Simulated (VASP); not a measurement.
Calculation: PBE GGA, VASP's PBE PAW potentials (set 64) (plane waves; VASP).

A VASP calculation is set up with these files.

File KPOINTS:
```
Automatic mesh
0
Gamma
 9 9 9
0 0 0
```

File POSCAR:
```
La(AgGe)2
5.4840
 -0.3981136032   0.3981136032   1.0000000000
  0.3981136032  -0.3981136032   1.0000000000
  0.3981136032   0.3981136032  -1.0000000000
La Ag Ge
1 2 2
direct
  0.0000000000   0.0000000000   0.0000000000
  0.7500000000   0.2500000000   0.5000000000
  0.2500000000   0.7500000000   0.5000000000
  0.3881400000   0.3881400000   0.0000000000
  0.6118600000   0.6118600000   0.0000000000
```

**INCAR**
```
LMAXMIX  =  6   ! l cut-off of mixed one-centre charges
SYSTEM  =  La(AgGe)2
NELECT  =  60.9
ENCUT  =  400   ! plane-wave cut-off (eV)
LWAVE  =  F
SIGMA  =  0.05   ! width (eV)
EDIFF  =  1E-6
ISMEAR  =  0
GGA  =  PE
LCHARG  =  F
ALGO  =  Normal
LASPH  =  T
LREAL  =  F   ! projection in real space or not
PREC  =  Accurate
NELM  =  100
ISIF  =  2   ! forces and stress, cell fixed
```

POTCAR, in this order: La Ag Ge_d (PBE.64 set). Program: vasp_std.

What VASP printed:

File OSZICAR:
```
       N       E                     dE             d eps       ncg     rms          rms(c)
DAV:   1     0.558395683677E+03    0.55840E+03   -0.23050E+04  6244   0.312E+03
DAV:   2     0.101049727155E+03   -0.45735E+03   -0.43561E+03  5720   0.683E+02
DAV:   3    -0.611449700743E+01   -0.10716E+03   -0.10075E+03  5888   0.218E+02
DAV:   4    -0.237014817755E+02   -0.17587E+02   -0.16281E+02  9048   0.735E+01
DAV:   5    -0.246270490035E+02   -0.92557E+00   -0.91984E+00  8808   0.178E+01    0.102E+01
DAV:   6    -0.226648924897E+02    0.19622E+01   -0.24446E+01  8312   0.301E+01    0.919E+00
DAV:   7    -0.225887801999E+02    0.76112E-01   -0.28535E+00  8740   0.120E+01    0.419E+00
DAV:   8    -0.225623666063E+02    0.26414E-01   -0.61604E-01  8128   0.513E+00    0.103E+00
DAV:   9    -0.225500374566E+02    0.12329E-01   -0.82294E-02  8704   0.205E+00    0.326E-01
DAV:  10    -0.225492266487E+02    0.81081E-03   -0.13418E-02  9088   0.770E-01    0.118E-01
DAV:  11    -0.225493082111E+02   -0.81562E-04   -0.11158E-03  8112   0.251E-01    0.506E-02
DAV:  12    -0.225493024060E+02    0.58051E-05   -0.11399E-04  9360   0.828E-02    0.132E-02
DAV:  13    -0.225493008233E+02    0.15827E-05   -0.33330E-05  8316   0.395E-02    0.447E-03
DAV:  14    -0.225493002395E+02    0.58376E-06   -0.44752E-06  6112   0.142E-02
   1 F= -.22549300E+02 E0= -.22548436E+02  d E =-.172805E-02
```

**OUTCAR**
```
------------------------ aborting loop because EDIFF is reached ----------------------------------------
  FORCE on cell =-STRESS in cart. coord.  units (eV):
  Direction    XX          YY          ZZ          XY          YZ          ZX
  --------------------------------------------------------------------------------------
  Total       -0.4233219     -0.4233219     -0.1461584      0.0000000      0.0000000     -0.0000000
  in kB       -6.4865673     -6.4865673     -2.2395868      0.0000000      0.0000000     -0.0000000
  external PRESSURE =      -5.0709072 kB  Pullay stress =       0.0000000 kB
  volume of cell :      104.56
      direct lattice vectors                 reciprocal lattice vectors
    -2.183255000  2.183255000  5.484000000     0.000000000  0.229015850  0.091174325
     2.183255000 -2.183255000  5.484000000     0.229015850  0.000000000  0.091174325
     2.183255000  2.183255000 -5.484000000     0.229015850  0.229015850  0.000000000
 POSITION                                       TOTAL-FORCE (eV/Angst)
 -----------------------------------------------------------------------------------
      0.00000      0.00000      0.00000         0.000000      0.000000      0.000000
      0.00000      2.18325      2.74200         0.000000      0.000000      0.000000
      2.18325      0.00000      2.74200         0.000000      0.000000      0.000000
      0.00000      0.00000      4.25712        -0.000000     -0.000000     -0.061978
      0.00000      0.00000      6.71088        -0.000000     -0.000000      0.061978
 -----------------------------------------------------------------------------------
    total drift:                               -0.000000     -0.000000      0.000000
  FREE ENERGIE OF THE ION-ELECTRON SYSTEM (eV)
  ---------------------------------------------------
  free  energy   TOTEN  =       -22.5493002395 eV

  energy  without entropy=      -22.5475721919  energy(sigma->0) =      -22.54843622
```
(Selected blocks of OUTCAR.)

The cell is charged, with a uniform compensating background.

The structure comes from a computed database's Ag2LaGe2 entry (I4/mmm); how it stands against other phases isn't given here. The cell was not relaxed at this level. The run is one of a series of settings (ISMEAR = 0, NELECT = 60.9, SIGMA = 0.05 against the base run), some of them coarse on purpose. The electron count is odd and the run is not spin-polarised, which forces a metal.
